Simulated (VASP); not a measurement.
# LuGeIr (P1) in VASP: notebook

Runs on LuGeIr. Level: PBE. Tasks: single point.

All numbers are computed with VASP 6.6.1; they aren't measurements. Logs are shortened: lines on timing, memory, paths and dates and some standing lists are left out, and cuts for length are marked.

### 1 The cell of the first run

The typed cell holds 12 atoms: a = 6.772 Å, b = 4.231 Å, c = 7.329 Å, α = 88.60°, β = 88.03°, γ = 88.70°.

### 2 Single point, PBE

INCAR

```
ALGO = Normal
EDIFF = 1E-7
ENCUT = 520
GGA = PE
ISIF = 2
ISMEAR = -1
LASPH = True
LCHARG = False
LREAL = False
LWAVE = False
NBANDS = 108
NELM = 100
PREC = Accurate
SIGMA = 0.1
```

KPOINTS

```
k-points
0
Gamma
  2 4 2
```

POSCAR

```
LuGeIr
1.0
    6.7706410000      0.0762030000      0.1172780000
    0.0472350000      4.2303320000      0.0515970000
    0.1246860000      0.0884980000      7.3276560000
Ir Ge Lu
4 4 4
Direct
    0.1757941930      0.2358795701      0.5752679343
    0.3195090427      0.6812117632      0.0689567217
    0.6888402105      0.1892681521      0.9382380299
    0.8101577829      0.7564614979      0.4171762664
    0.7742424696      0.2736482389      0.6020757475
    0.6992063848      0.6971907354      0.1123765258
    0.3172764696      0.1941014433      0.8961675327
    0.2004589368      0.7400341232      0.3943184609
    0.4894000371      0.2422549814      0.2915574247
    1.0041688689      0.7699274527      0.8427374506
    0.0424155734      0.2219089957      0.1713946108
    0.4693679033      0.7844689727      0.6719763080
```

Potentials or basis: VASP PAW PBE potentials, release 64 (Ir, Ge_d, Lu).

Run with:

```bash
cat potpaw_PBE.64/Ir/POTCAR potpaw_PBE.64/Ge_d/POTCAR potpaw_PBE.64/Lu/POTCAR > POTCAR
mpirun -np 1 vasp_std > vasp.out
```

OUTCAR:

```text
EDIFF = 1E-7
   ENCUT = 520
   GGA = PE
   ISIF = 2
   ISMEAR = -1
   LASPH = True
   LREAL = False
   NELM = 100
   PREC = Accurate

 ion  position               nearest neighbor table
   1  0.176  0.236  0.575-   8 2.49   8 2.51   7 2.57   5 2.72  12 2.82   9 2.92  10 2.97  11 3.13
                            12 3.20  10 3.20
   2  0.320  0.681  0.069-   7 2.45   7 2.49   8 2.51   6 2.60   9 2.71  10 2.76  11 2.80  11 3.02
                            12 3.07   9 3.17   3 3.35
   3  0.689  0.189  0.938-   6 2.42   6 2.53   5 2.53   7 2.55  10 2.83   9 2.89  11 3.00  12 3.07
                            10 3.34   2 3.35  12 3.49
   4  0.810  0.756  0.417-   6 2.40   5 2.44   5 2.60   8 2.64  12 2.92  11 3.06   9 3.10  11 3.27
                             9 3.28  10 3.43
   5  0.774  0.274  0.602-   4 2.44   3 2.53   4 2.60   1 2.72  12 2.98  12 3.00   9 3.04  10 3.15
                            10 3.23
   6  0.699  0.697  0.112-   4 2.40   3 2.42   3 2.53   2 2.60   9 2.71  10 2.83   9 2.99  11 3.07
                            11 3.30
   7  0.317  0.194  0.896-   2 2.45   2 2.49   3 2.55   1 2.57  12 2.59  11 2.70  10 2.85  12 3.13
                             9 3.17  10 3.22
   8  0.200  0.740  0.394-   1 2.49   2 2.51   1 2.51   4 2.64  12 2.79  11 2.80   9 2.94   9 2.99
                            11 3.00
   9  0.489  0.242  0.292-   2 2.71   6 2.71   3 2.89   1 2.92   8 2.94   8 2.99   6 2.99   5 3.04
                             4 3.10   2 3.17   7 3.17  11 3.19   4 3.28  12 3.36  12 3.65
  10  0.004  0.770  0.843-   2 2.76   6 2.83   3 2.83   7 2.85   1 2.97  11 3.13   5 3.15   1 3.20
                             7 3.22   5 3.23  11 3.31   3 3.34  12 3.35   4 3.43
  11  0.042  0.222  0.171-   7 2.70   8 2.80   2 2.80   3 3.00   8 3.00   2 3.02   4 3.06   6 3.07
                             1 3.13  10 3.13   9 3.19   4 3.27   6 3.30  10 3.31
  12  0.469  0.784  0.672-   7 2.59   8 2.79   1 2.82   4 2.92   5 2.98   5 3.00   3 3.07   2 3.07
                             7 3.13   1 3.20  10 3.35   9 3.36   3 3.49   9 3.65

  LATTYP: Found a triclinic cell.
 ALAT       =     8.5519134840
 B/A-ratio  =     1.1466486407
 C/A-ratio  =     0.4947325927
 COS(alpha) =     0.0026543304
 COS(beta)  =     0.5156917046
 COS(gamma) =     0.6214819018

  Lattice vectors:

 A1 = (  -0.1719210000,  -4.3188300000,  -7.3792530000)
 A2 = (   6.6459550000,  -0.0122950000,  -7.2103780000)
 A3 = (  -0.0472350000,  -4.2303320000,  -0.0515970000)

Analysis of symmetry for initial positions (statically):
=====================================================================
 Subroutine PRICEL returns:
 Original cell was already a primitive cell.

 Routine SETGRP: Setting up the symmetry group for a
 triclinic supercell.

 Subroutine GETGRP returns: Found  1 space group operations
 (whereof  1 operations were pure point group operations)
 out of a pool of  2 trial point group operations.

The static configuration has the point symmetry C_1 .

Analysis of symmetry for dynamics (positions and initial velocities):
=====================================================================
 Subroutine PRICEL returns:
 Original cell was already a primitive cell.

 Routine SETGRP: Setting up the symmetry group for a
 triclinic supercell.

 Subroutine GETGRP returns: Found  1 space group operations
 (whereof  1 operations were pure point group operations)
 out of a pool of  2 trial point group operations.

The dynamic configuration has the point symmetry C_1 .

 Subroutine INISYM returns: Found  1 space group operations
 (whereof  1 operations are pure point group operations),
 and found     1 'primitive' translations

----------------------------------------------------------------------------------------

                                     Primitive cell

  volume of cell :     209.7610

  direct lattice vectors                    reciprocal lattice vectors
     6.770641000  0.076203000  0.117278000     0.147757941 -0.001619407 -0.002494663
     0.047235000  4.230332000  0.051597000    -0.002612547  0.236451526 -0.002811232
     0.124686000  0.088498000  7.327656000    -0.002346447 -0.001639033  0.136529010

  length of vectors
     6.772085394  4.230910331  7.329251050     0.147787871  0.236482668  0.136559009

[... 41 lines left out ...]
    -0.000653137  0.059112881 -0.000702808     0.000000000  0.250000000  0.000000000
    -0.001173223 -0.000819516  0.068264505     0.000000000  0.000000000  0.500000000

  Length of vectors
     0.073893936  0.059120667  0.068279504

  Shift w.r.t. Gamma in fractional coordinates (k-lattice)
     0.000000000  0.000000000  0.000000000

 Subroutine IBZKPT returns following result:
 ===========================================

 Found     12 irreducible k-points:

 Following reciprocal coordinates:
            Coordinates               Weight
  0.000000  0.000000  0.000000      1.000000
  0.500000  0.000000 -0.000000      1.000000
 -0.000000  0.250000  0.000000      2.000000
  0.500000  0.250000 -0.000000      2.000000
 -0.000000  0.500000  0.000000      1.000000
  0.500000  0.500000  0.000000      1.000000
 -0.000000 -0.000000  0.500000      1.000000
  0.500000  0.000000  0.500000      1.000000
 -0.000000  0.250000  0.500000      2.000000
  0.500000  0.250000  0.500000      2.000000
 -0.000000  0.500000  0.500000      1.000000
  0.500000  0.500000  0.500000      1.000000
   k-points           NKPTS =     12   k-points in BZ     NKDIM =     12   number of bands    NBANDS=    108
   number of dos      NEDOS =    301   number of ions     NIONS =     12
   total plane-waves  NPLWV =  89600
   dimension x,y,z NGX =    50 NGY =   32 NGZ =   56
   dimension x,y,z NGXF=   100 NGYF=   64 NGZF=  112
   ions per type =               4   4   4
   NGX,Y,Z   is equivalent  to a cutoff of  12.27, 12.57, 12.70 a.u.
   NGXF,Y,Z  is equivalent  to a cutoff of  24.55, 25.15, 25.40 a.u.
 SYSTEM =  unknown system
   PREC   = accura    normal or accurate (medium, high low for compatibility)
   ISTART =      0    job   : 0-new  1-cont  2-samecut
   ICHARG =      2    charge: 1-file 2-atom 10-const
   ISPIN  =      1    spin polarized calculation?
   LNONCOLLINEAR =      F non collinear calculations
   LSORBIT =      F    spin-orbit coupling
   LASPH  =      T    aspherical Exc in radial PAW
   ENCUT  =  520.0 eV  38.22 Ry    6.18 a.u.  12.59  7.87 13.63*2*pi/ulx,y,z
   NELM   =    100;   NELMIN=  2; NELMDL= -5     # of ELM steps
   EDIFF  = 0.1E-06   stopping-criterion for ELM
   LREAL  =      F    real-space projection
   EDIFFG = 0.1E-05   stopping-criterion for IOM
   NSW    =      0    number of steps for IOM
   IBRION =     -1    ionic relax: 0-MD 1-quasi-New 2-CG
   NFREE  =      0    steps in history (QN), initial steepest desc. (CG)
   ISIF   =      2    stress and relaxation
   ISYM   =      2    0-nonsym 1-usesym 2-fastsym
   POTIM  = 0.5000    time-step for ionic-motion
   TEBEG  =    0.0;   TEEND  =   0.0 temperature during run
   PSTRESS=    0.0 pullay stress
   NELECT =     192.0000    total number of electrons
   NUPDOWN=      -1.0000    fix difference up-down
   EMIN   =  10.00;   EMAX   =-10.00  energy-range for DOS
   EFERMI =   0.00;   METHOD = LEGACY
   ISMEAR =    -1;   SIGMA  =   0.10  broadening in eV -4-tet -1-fermi 0-gaus
   EFERMI_NEDOS =   21; number of points for ismear=-14 and -15
   IALGO  =     38    algorithm
   IMIX   =      4    mixing-type and parameters
     AMIX     =   0.40;   BMIX     =  1.00
     AMIX_MAG =   1.60;   BMIX_MAG =  1.00
  volume/ion in A,a.u.               =      17.48       117.96
  Fermi-wavevector in a.u.,A,eV,Ry     =   1.589524  3.003764 34.376283  2.526586
  Thomas-Fermi vector in A             =   2.688360
   LORBIT       =      0    0 simple, 1 ext, 2 COOP (PROOUT), +10 PAW based schemes
   GGA     = PE    functional components
   LHFCALC =     F    Hartree Fock is set to
   AEXX    =    0.0000 exact exchange contribution
   IVDW    =     0    specifies the selected vdW correction
   LEPSILON=     F    determine dielectric tensor
   LRPA    =     F    only Hartree local field effects (RPA)
 non-spin polarized calculation
  energy-cutoff  :      520.00
  volume of cell :      209.76
 maximum number of plane-waves:      5664
   NGX = 25   NGY = 15   NGZ = 27

 number of electron     192.0000000 magnetization

 Free energy of the ion-electron system (eV)
  ---------------------------------------------------
  ext. energy  EPLUGINS =         0.00000000
  ---------------------------------------------------
  free energy    TOTEN  =       -79.84294409 eV

  energy without entropy =      -79.60961716  energy(sigma->0) =      -79.72628063

 E-fermi :   6.5630     XC(G=0): -12.5357

 val. band max:        6.5593509373   @ k =  -0.0000   0.2500   0.5000
 cond. band min:       6.6065546573   @ k =   0.5000   0.2500   0.5000
 fundamental gap:      0.0472037200
 Fermi energy:         6.5629759914

 k-point     1 :       0.0000    0.0000    0.0000
  band No.  band energies     occupation
      1     -49.2756      2.00000
      2     -49.2080      2.00000
      3     -49.2070      2.00000
      4     -49.1671      2.00000
      5     -20.2136      2.00000
      6     -20.1768      2.00000
[... 1321 lines left out ...]
    107      10.0831      0.00000
    108      10.2124      0.00000

------------------------ aborting loop because EDIFF is reached ----------------------------------------

  FORCE on cell =-STRESS in cart. coord.  units (eV):
  Direction    XX          YY          ZZ          XY          YZ          ZX
  --------------------------------------------------------------------------------------
  -------------------------------------------------------------------------------------
  Total       11.6505512     14.6552969     20.9380478     -1.3365240     -2.6301544     -3.0572955
  in kB       88.9881832    111.9387587    159.9270963    -10.2085163    -20.0894065    -23.3519571
  external PRESSURE =     120.2846794 kB  Pullay stress =       0.0000000 kB

 VOLUME and BASIS-vectors are now :
 -----------------------------------------------------------------------------
  energy-cutoff  :      520.00
  volume of cell :      209.76
      direct lattice vectors                 reciprocal lattice vectors
     6.770641000  0.076203000  0.117278000     0.147757941 -0.001619407 -0.002494663
     0.047235000  4.230332000  0.051597000    -0.002612547  0.236451526 -0.002811232
     0.124686000  0.088498000  7.327656000    -0.002346447 -0.001639033  0.136529010

 POSITION                                       TOTAL-FORCE (eV/Angst)
 -----------------------------------------------------------------------------------
      1.27311      1.06216      4.24815        -0.806668      0.278481      0.023623
      2.20406      2.91220      0.57791         0.710928      1.134982     -0.137461
      4.78981      0.93619      6.96564        -0.263154      1.174190     -0.441768
      5.57304      3.29874      3.19097         1.076085      0.392995      0.861946
      5.33011      1.26991      4.51673         0.744309     -0.771662     -0.024875
      4.78102      3.01257      0.94143         0.478913      0.288758     -0.291149
      2.26907      0.92460      6.61403        -0.103471      1.906482     -0.624948
      1.44136      3.18076      2.95112        -0.970469     -0.372037      0.179723
      3.36135      1.08791      2.20633         0.851189     -1.439519      1.392245
      0.16967      3.33195      6.21550        -0.903315     -1.053989     -2.772631
      0.31903      0.95715      1.27235        -2.338863      0.526945      1.876814
      3.29876      3.41380      5.01953         1.524517     -2.065626     -0.041519
 -----------------------------------------------------------------------------------
    total drift:                               -0.000749      0.001338      0.000156

  FREE ENERGIE OF THE ION-ELECTRON SYSTEM (eV)
  ---------------------------------------------------
  free  energy   TOTEN  =       -79.8429440918 eV

  energy  without entropy=      -79.6096171606  energy(sigma->0) =      -79.72628063
```

Wall time 8 min (1 thread of Intel Xeon Platinum 8488C (Sapphire Rapids), shared host); peak memory 0.41 GiB.

Results:

```yaml
Free_energy: -79.8429 eV
Pressure: 12.0 GPa
Largest_force: 3.101 eV/Å
Band_gap_on_the_k_mesh: zero (bands 96 and 97 overlap by 1.11 eV)
```

Forces on the atoms (eV/Å):
```
Ir  -0.807  0.278  0.024
Ir   0.711  1.135 -0.137
Ir  -0.263  1.174 -0.442
Ir   1.076  0.393  0.862
Ge   0.744 -0.772 -0.025
Ge   0.479  0.289 -0.291
Ge  -0.103  1.906 -0.625
Ge  -0.970 -0.372  0.180
Lu   0.851 -1.440  1.392
Lu  -0.903 -1.054 -2.773
Lu  -2.339  0.527  1.877
Lu   1.525 -2.066 -0.042
```

Stress tensor (GPa, compression positive):
```
 8.90 -1.02 -2.34
-1.02 11.19 -2.01
-2.34 -2.01 15.99
```

Caveat: the k points lie up to 0.46 Å⁻¹ apart, too coarse for converged energies and pressures of a metal; spin-orbit coupling is left out, which moves the levels of the heavy elements; forces of over 1 eV/Å act on the atoms, so gaps and moduli don't describe the material at rest.

(Part 1 of 3 ends here.)

The gap in the log of VASP goes by the Fermi energy; the results here count the filled bands.